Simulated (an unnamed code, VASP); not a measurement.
## Cross-check of Zn (0001) between VASP and the unnamed code

Aim: how closely do two programs agree when they are given the same cell, functional and k mesh? The cell is taken from a series of runs on this material, whose earlier steps may have relaxed, scaled, displaced or heated it; both programs get it as it stands. Other levels of theory on this material are compared in a session of their own.

Program: the unnamed code. Level of theory: plane waves, with VASP 6.6.1 beside it; r2SCAN. Results are calculated unless marked as measured.

### Step 1. Starting point

The cell holds 7 atoms: 7 Zn. Cell: a = 2.660 Å, b = 2.660 Å, c = 32.811 Å, α = 90.0°, β = 90.0°, γ = 60.0°. Vacuum lies along c.

### Step 2. The unnamed code: single point, r2SCAN

The unnamed code runs on its default PAW (the set named soft_2) files.

A single point takes one fixed geometry, so differences don't come from the geometry; what else differs is listed under the comparison.

The input, input.yaml:

```yaml
crystal:
  lattice:
    - [2.66, 0.0, 0.0]
    - [1.33, 2.3036275741, 0.0]
    - [0.0, 0.0, 32.81088]
  atoms:
    - { symbol: Zn, position: [0.0, 0.0, 0.2742992568] }
    - { symbol: Zn, position: [0.6666666667, 0.6666666667, 0.3495328379] }
    - { symbol: Zn, position: [0.0, 0.0, 0.4247664189] }
    - { symbol: Zn, position: [0.6666666667, 0.6666666667, 0.5] }
    - { symbol: Zn, position: [0.0, 0.0, 0.5752335811] }
    - { symbol: Zn, position: [0.6666666667, 0.6666666667, 0.6504671621] }
    - { symbol: Zn, position: [0.0, 0.0, 0.7257007432] }
kpoints:
  mp_grid: { grid: [18, 18, 1] }
hamiltonian:
  xc: r2scan
scf:
  occupations: { method: fermi_dirac, width: 0.1 }
  convergence: { dr2_threshold: 1.0e-09 }
efield:
  axis: 3
  dipole_correction: true
  ramp_position: 0.97
  ramp_width: 0.06
output:
  write_potential: true
  write_density: true
  volumetric_format: npy
```

On the command line:

```sh
> dft run input.yaml --threads 4 --pin off --max-ram 6144MiB --backend cpu --events-out ev --progress --plain --runs-dir out
```

Numbers of over 12 decimals in the logs are rounded to 6 here.

Output:

```text
Engine: dft, aarch64-unknown-linux-gnu
Pseudopotentials: kind: paw
Pseudopotential: Zn, paw, valence charge 12, recommended cutoff 500 eV (meta_gga), Zn.paw
Functional definition: r2SCAN
  parameter k0 = 0.174
  parameter k1 = 0.065
  parameter a1 = 4.9479
  exchange = r2scan_x(k0 = k0, k1 = k1, a1 = a1)
  correlation = r2scan_c
Crystal: 7 atoms, lattice volume = 201.054 Å³
Basis set: ecut = 500 eV, 5075 PW (Γ), exchange–correlation on 80×80×960 points (64 copies of the dense FFT grid, shifted against one another)
Bands: 51, of which v1, the nominal top of the filled ones, is band 42 counted from 1 (41 counted from 0)
Symmetry: 6 space group operations
k-points: 37 of 324 (time reversal used)
Non-local potential: Zn, projectors of the file, l = 0: 2, l = 1: 2, l = 2: 3, l = 3: 1
PAW form: soft (Blöchl's): semilocal exchange-correlation on the pseudo side does not see the compensation charge
PAW frozen core: Zn, regenerated for the run's functional (the file was generated under x = pbe(κ = 0.804, μ = 0.219515), c = pbe(β = 0.066725))
PAW one-centre angular grid: Zn, 590 points (default); XC on 261 of its mesh's 2673 points in the sphere
Initial density: superposition of atomic densities (neutral atoms: chi_scale 0, normalization atom), corrected by the library's trained network
Initial wavefunctions: pseudopotential atomic-orbital guess
Functional: x = r2scan, c = r2scan; τ floored in thin density (d = 2e-4 eV/Å³)
SCF iter   1: F=—  HF=-23279.401700 eV  |F-HF|=—  |Δ(HF+E_count)|=         —  Δρ=1.63e-2  dr2=5.32e-1  dr2_τ=7.14e-3  ethr=1.77e-3  p=-0.000 e·Å  D=-4.64e-14 V/Å  ΔV_dip=0.00 eV  dr2_dipole=1.19e-9  V_vac-E_F(+/−)=4.32/4.32 eV  ⟨swp⟩=15.3  Hψ=13473  notcnv=0  defer=20
efield: sawtooth ramp at fractional position 0.9700 (set: `efield.ramp_position`, or a place that a band, a saddle search or an elastic batch's reference lends), width 0.0600; the density the first Hamiltonian is built on has a dipole p = -0.000 e·Å; the dipole correction subtracts the counter field D = -4.64e-14 V/Å, which shifts the + side's vacuum level by +0.00 eV against the − side's; the planar-averaged density in the ramp window peaks in size at 2.9e-5 e/Å³
preconditioner: auto → LDOS  [metal: Δε(μ)=0.077 eV  Ē_g=11.301 eV  σ=0.100 eV  W_gap=0.19  n_scr=24 (ndim 8)  ℏωp=24.0 eV  f_vac=0.445  D(μ)=1.18/eV (n_scr^D=10)  β→1.0]
SCF iter   2: F=—  HF=-23279.761793 eV  |F-HF|=—  |Δ(HF+E_count)|=   3.60e-1  Δρ=2.68e-2  dr2=8.61e-1  dr2_τ=4.37e-3  ethr=6.34e-4  p=-0.000 e·Å  D=-1.30e-5 V/Å  ΔV_dip=0.00 eV  dr2_dipole=1.20e-8  V_vac-E_F(+/−)=4.06/4.06 eV  ⟨swp⟩=3.3  Hψ=4293  notcnv=0  defer=43  recentre
SCF iter   3: F=—  HF=-23279.335469 eV  |F-HF|=—  |Δ(HF+E_count)|=   4.26e-1  Δρ=3.63e-3  dr2=1.34e-2  dr2_τ=8.35e-5  ethr=6.34e-4  p=-0.000 e·Å  D=-7.36e-6 V/Å  ΔV_dip=0.00 eV  dr2_dipole=3.43e-9  V_vac-E_F(+/−)=4.24/4.24 eV  ⟨swp⟩=2.8  Hψ=4143  notcnv=0  defer=40
SCF iter   4: F=—  HF=-23279.331316 eV  |F-HF|=—  |Δ(HF+E_count)|=   4.15e-3  Δρ=4.33e-4  dr2=4.41e-4  dr2_τ=5.83e-6  ethr=1.59e-5  p=-0.000 e·Å  D=-8.77e-8 V/Å  ΔV_dip=0.00 eV  dr2_dipole=1.04e-9  V_vac-E_F(+/−)=4.23/4.23 eV  ⟨swp⟩=2.1  Hψ=3898  notcnv=0  defer=40
SCF iter   5: F=—  HF=-23279.331395 eV  |F-HF|=—  |Δ(HF+E_count)|=   7.94e-5  Δρ=1.78e-4  dr2=6.44e-5  dr2_τ=1.12e-6  ethr=5.25e-7  p=0.000 e·Å  D=6.01e-7 V/Å  ΔV_dip=-0.00 eV  dr2_dipole=1.75e-10  V_vac-E_F(+/−)=4.23/4.23 eV  ⟨swp⟩=2.6  Hψ=3935  notcnv=0  defer=40
SCF iter   6: F=—  HF=-23279.331388 eV  |F-HF|=—  |Δ(HF+E_count)|=   7.32e-6  Δρ=5.64e-5  dr2=4.49e-6  dr2_τ=5.90e-8  ethr=7.67e-8  p=0.000 e·Å  D=2.03e-7 V/Å  ΔV_dip=-0.00 eV  dr2_dipole=1.16e-11  V_vac-E_F(+/−)=4.23/4.23 eV  ⟨swp⟩=2.0  Hψ=3391  notcnv=0  defer=40
SCF iter   7: F=—  HF=-23279.331414 eV  |F-HF|=—  |Δ(HF+E_count)|=   2.60e-5  Δρ=2.69e-5  dr2=1.62e-6  dr2_τ=1.78e-8  ethr=5.35e-9  p=-0.000 e·Å  D=-1.15e-8 V/Å  ΔV_dip=0.00 eV  dr2_dipole=1.47e-13  V_vac-E_F(+/−)=4.23/4.23 eV  ⟨swp⟩=2.5  Hψ=3757  notcnv=0  defer=40
SCF iter   8: F=—  HF=-23279.331416 eV  |F-HF|=—  |Δ(HF+E_count)|=   2.03e-6  Δρ=9.47e-6  dr2=2.23e-7  dr2_τ=1.38e-9  ethr=1.93e-9  p=0.000 e·Å  D=2.93e-8 V/Å  ΔV_dip=-0.00 eV  dr2_dipole=3.47e-14  V_vac-E_F(+/−)=4.23/4.23 eV  ⟨swp⟩=2.0  Hψ=3385  notcnv=0  defer=40
SCF iter   9: F=—  HF=-23279.331416 eV  |F-HF|=—  |Δ(HF+E_count)|=   3.36e-7  Δρ=3.31e-6  dr2=1.42e-8  dr2_τ=1.14e-10  ethr=2.65e-10  p=-0.000 e·Å  D=-1.29e-8 V/Å  ΔV_dip=0.00 eV  dr2_dipole=7.69e-15  V_vac-E_F(+/−)=4.23/4.23 eV  ⟨swp⟩=2.4  Hψ=3490  notcnv=0  defer=40
SCF iter  10: F=—  HF=-23279.331416 eV  |F-HF|=—  |Δ(HF+E_count)|=   2.36e-8  Δρ=2.35e-6  dr2=8.45e-9  dr2_τ=5.20e-11  ethr=1.69e-11  p=0.000 e·Å  D=8.79e-9 V/Å  ΔV_dip=-0.00 eV  dr2_dipole=2.58e-14  V_vac-E_F(+/−)=4.23/4.23 eV  ⟨swp⟩=3.0  Hψ=4585  notcnv=0  defer=40
iter 11 met the thresholds in force, and the SCF goes on: an eigenvalue changes by 4.67 meV, over its tolerance of 1.10 meV (output.eigenvalues, Limitations)
SCF iter  11: F=-23279.331416 eV  HF=-23279.331416 eV  |F-HF|=8.00e-10  |Δ(HF+E_count)|=   2.72e-9  Δρ=3.68e-7  dr2=3.08e-10  dr2_τ=3.63e-12  ethr=1.19e-12  p=0.000 e·Å  D=4.95e-9 V/Å  ΔV_dip=-0.00 eV  dr2_dipole=9.62e-14  V_vac-E_F(+/−)=4.23/4.23 eV  ⟨swp⟩=10.7  Hψ=8220  notcnv=0
iter 12 met the thresholds in force, and the SCF goes on: an eigenvalue changes by 3.42 meV, over its tolerance of 1.02 meV (output.eigenvalues, Limitations)
SCF iter  12: F=-23279.331416 eV  HF=-23279.331416 eV  |F-HF|=1.89e-10  |Δ(HF+E_count)|=  8.80e-10  Δρ=1.32e-7  dr2=2.23e-11  dr2_τ=3.56e-13  ethr=1.00e-12  p=-0.000 e·Å  D=-1.20e-9 V/Å  ΔV_dip=0.00 eV  dr2_dipole=8.08e-16  V_vac-E_F(+/−)=4.23/4.23 eV  ⟨swp⟩=2.7  Hψ=5641  notcnv=0
Mixer restart at iter 12: flushing history
SCF iter  13: F=-23279.331416 eV  HF=-23279.331416 eV  |F-HF|=8.19e-10  |Δ(HF+E_count)|=  3.35e-10  Δρ=1.79e-7  dr2=8.92e-10  dr2_τ=3.10e-13  ethr=1.00e-12  p=-0.000 e·Å  D=-3.93e-8 V/Å  ΔV_dip=0.00 eV  dr2_dipole=5.96e-12  V_vac-E_F(+/−)=4.23/4.23 eV  ⟨swp⟩=2.8  Hψ=5556  notcnv=0
SCF 1 converged in 13 iterations: F = -23279.331416 eV  dr2 = 8.92e-10
  greatest PAW one-centre occupation: 0.982 electrons in one spin orbital (limit 2), on the Zn atom at site 0 (counted from 0), in its partial waves of l = 2
WARN: The output density's exchange-correlation potential varies sharply where the density is thin. Do not read a vacuum level from v_tot or v_xc, or from such a field of the output density. On a cell that repeats whose density bears no net charge and no dipole along the vacuum's axis use v_es (v_loc + v_h of the components); under efield.dipole_correction with no amplitude use v_es + v_field, which holds any externa [...]
SCF converged after 13 iterations
an eigenvalue changed by more than its tolerance at an iteration that met the thresholds in force, so the SCF went on 2 times, its first undamped step at iteration 12: the last check found none over its tolerance
Free energy (F): -23279.331416 eV
Harris-Foulkes:  -23279.331416 eV  (|F-HF|=8.19e-10)
Internal energy: -23279.293443 eV  (E = F + TS)
E sigma→0 (E₀):  -23279.312430 eV
Entropy (-TS):   -0.037974 eV (-5.425 meV/atom)
Fermi energy:    3.760814 eV
Dipole field:    D = 0.000003 V/Å  (p = 0.000004 e·Å, saw-weighted, corrected)
Work function:   Φ+ = 4.2264 eV   Φ− = 4.2265 eV
Levels:          The Fermi level and band energies are counted from a zero that moves with the ramp; work functions are not
--- Per-component energies (eV) ---
  E_band       = -286.029779
  E_kinetic    = 910.612007
  E_local      = -140733.413718  (includes V_loc(G=0)·N_el)
  E_nonlocal   = 4296.586750
  E_hartree    = 69213.329555
  E_xc         = -869.451663
  E_vxc        = -379.915385  (∫ρ·V_xc dr)
  E_paw        = -12924.296288  (= ΣΔE_a)
  E_vpaw       = -2828.869296  (= ΣTr[D̂ρ^β])
  E_aug_tail   = -0.000221  (compensation charges beyond the density's cutoff)
  E_vtau       = 22.317510  (kinetic-family band-sum trace: ∫τ·v_τ [+ j·A + Jᵃ·Aᵃ] dr)
  E_efield     = 0.000000  (sawtooth field / dipole correction)
  E_vefield    = 0.000000  (∫n·V_field dr)
  E_ewald      = 56828.618467
  E_core_change = -1.278331  (= ΣΔE_core)
  E_smearing   = -0.037974  (= −TS)
  E_closure    = -0.000000  (closes the sum)
  Σ components = -23279.331416   (vs F -23279.331416, Δ=0.00e0)
--- Band table (eV; the first three rows and the last of 37) ---
  k-point 0: bands = [... 38 lower, -3.4054, -3.2037, -2.0425, -0.4689, 0.7977, 2.8653, 4.8567, 6.7084, ... 5 higher]
  k-point 1: bands = [... 38 lower, -3.4080, -3.0720, -1.9413, -0.3935, 0.9278, 2.9627, 4.9486, 6.7965, ... 5 higher]
  k-point 2: bands = [... 38 lower, -3.3959, -2.7975, -1.6653, -0.1708, 1.3057, 3.2549, 5.2242, 7.0602, ... 5 higher]
  k-point 36: bands = [... 38 lower, 4.2261, 4.2772, 4.4504, 4.5470, 5.0111, 5.0731, 5.1755, 5.8543, ... 5 higher]
```

Run time: 96 s. Hardware: 4 threads of Arm Neoverse N1, shared host.

The column dr2 measures how far the density is from self-consistency, as an energy; F and HF (Harris–Foulkes) agree once it is small.

### Step 3. VASP: single point, r2SCAN

The same cell, functional, mesh and smearing now go to VASP, with its own data sets.

Lines of VASP's logs that name or quote its potential files are left out.

The input, INCAR:

```
SYSTEM = Zn
PREC = Accurate
ENCUT = 440
EDIFF = 1E-06
NELM = 300
ISMEAR = -1
SIGMA = 0.1
LREAL = .FALSE.
ALGO = Normal
METAGGA = R2SCAN
LASPH = .TRUE.
NBANDS = 52
LORBIT = 11
LWAVE = .FALSE.
LCHARG = .FALSE.
ISIF = 2
LDIPOL = .TRUE.
IDIPOL = 3
DIPOL = 0.5 0.5 0.5
LVHAR = .TRUE.
GGA_COMPAT = .FALSE.
NELMDL = -8
LMIXTAU = .TRUE.
KPAR = 2
AMIX = 0.1
BMIX = 1E-04
```

The input, POSCAR:

```
Zn
1.0
    2.6600000000      0.0000000000      0.0000000000
    1.3300000000      2.3036275741      0.0000000000
    0.0000000000      0.0000000000     32.8108800000
Zn
7
Direct
    0.0000000000      0.0000000000      0.2742992568
    0.6666666667      0.6666666667      0.3495328379
    0.0000000000      0.0000000000      0.4247664189
    0.6666666667      0.6666666667      0.5000000000
    0.0000000000      0.0000000000      0.5752335811
    0.6666666667      0.6666666667      0.6504671621
    0.0000000000      0.0000000000      0.7257007432
```

The input, KPOINTS:

```
Automatic mesh
0
Gamma
18 18 1
0 0 0
```

Potentials, in the order of the species: Zn (PBE family, release 64).

On the command line:

```sh
> mpirun -np 2 vasp_std
```

Output:

```text
[banner, memory and clock lines left out]
running    2 mpi-ranks, on    1 nodes
 distrk:  each k-point on    1 cores,    2 groups
 distr:  one band on    1 cores,    1 groups

 POSCAR found type information on POSCAR Zn
 POSCAR found :  1 types and       7 ions
|                                                                             |
|               ----> ADVICE to this user running VASP <----                  |
|                                                                             |
|     You enforced a specific xc type in the INCAR file but a different       |
|     [... a line on the potential file left out ...]
|     I HOPE YOU KNOW WHAT YOU ARE DOING!                                     |
|                                                                             |

 LDA part: xc-table for (None), standard interpolation
 POSCAR, INCAR and KPOINTS ok, starting setup
 FFT: planning ... GRIDC
 FFT: planning ... GRID_SOFT
 FFT: planning ... GRID
 WAVECAR not read
 entering main loop
       N       E                     dE             d eps       ncg     rms          rms(c)
DAV:   1     0.510093711309E+03    0.51009E+03   -0.38385E+04  3856   0.192E+03
DAV:   2    -0.144693251117E+02   -0.52456E+03   -0.51065E+03  3848   0.433E+02
DAV:   3    -0.713769238881E+02   -0.56908E+02   -0.56311E+02  4112   0.155E+02
DAV:   4    -0.727444464818E+02   -0.13675E+01   -0.13639E+01  4184   0.262E+01
DAV:   5    -0.727541362576E+02   -0.96898E-02   -0.96882E-02  4252   0.184E+00
DAV:   6    -0.727543106492E+02   -0.17439E-03   -0.17439E-03  4256   0.232E-01
DAV:   7    -0.727543152613E+02   -0.46121E-05   -0.46121E-05  4284   0.324E-02
DAV:   8    -0.727543153626E+02   -0.10128E-06   -0.10130E-06  2988   0.525E-03    0.723E+00
DAV:   9    -0.620333478345E+02    0.10721E+02   -0.26233E+00  4260   0.182E+01    0.707E+00
DAV:  10    -0.607459093763E+02    0.12874E+01   -0.28489E-01  4212   0.846E+00    0.674E+00
DAV:  11    -0.615410926359E+02   -0.79518E+00   -0.74692E-01  4556   0.266E+01    0.583E+00
DAV:  12    -0.611792529295E+02    0.36184E+00   -0.61845E+00  5184   0.401E+01    0.227E+00
DAV:  13    -0.610504204581E+02    0.12883E+00   -0.25688E+00  5216   0.271E+01    0.197E+00
DAV:  14    -0.617418913133E+02   -0.69147E+00   -0.42032E-01  4380   0.668E+00    0.141E+00
[...]
DAV:  37    -0.619289199829E+02    0.28894E-05   -0.23842E-06  3008   0.252E-02    0.309E-02
DAV:  38    -0.619289150442E+02    0.49387E-05   -0.34715E-06  3316   0.603E-02    0.249E-02
DAV:  39    -0.619289078291E+02    0.72151E-05   -0.44627E-06  3828   0.298E-02    0.228E-02
DAV:  40    -0.619289095289E+02   -0.16998E-05   -0.14213E-06  2312   0.219E-02    0.267E-02
DAV:  41    -0.619289073622E+02    0.21667E-05   -0.25578E-05  3992   0.167E-01    0.927E-03
DAV:  42    -0.619289097379E+02   -0.23757E-05   -0.46024E-06  3584   0.178E-02    0.704E-03
DAV:  43    -0.619289117852E+02   -0.20472E-05   -0.12476E-06  2356   0.401E-02    0.407E-03
DAV:  44    -0.619289115197E+02    0.26545E-06   -0.11492E-06  2308   0.120E-02
   1 F= -.61928912E+02 E0= -.61909759E+02  d E =-.383056E-01
```

(Part 1 of 2 ends here.)

[Lines on the potential files, build, host, timing and source positions are cut from VASP's logs without a mark.]

[Logs are printed without paths, hosts, clocks, repeated set-up lines and the standing remarks that a program may print on its own settings, such as how far it seeks lower states.]

[Hosts, paths, dates, database ids (printed as entryN), source tags and the programs' standing remarks are cut or masked in the printed files.]

[VASP runs that did not converge can be left out without a line of their own.]
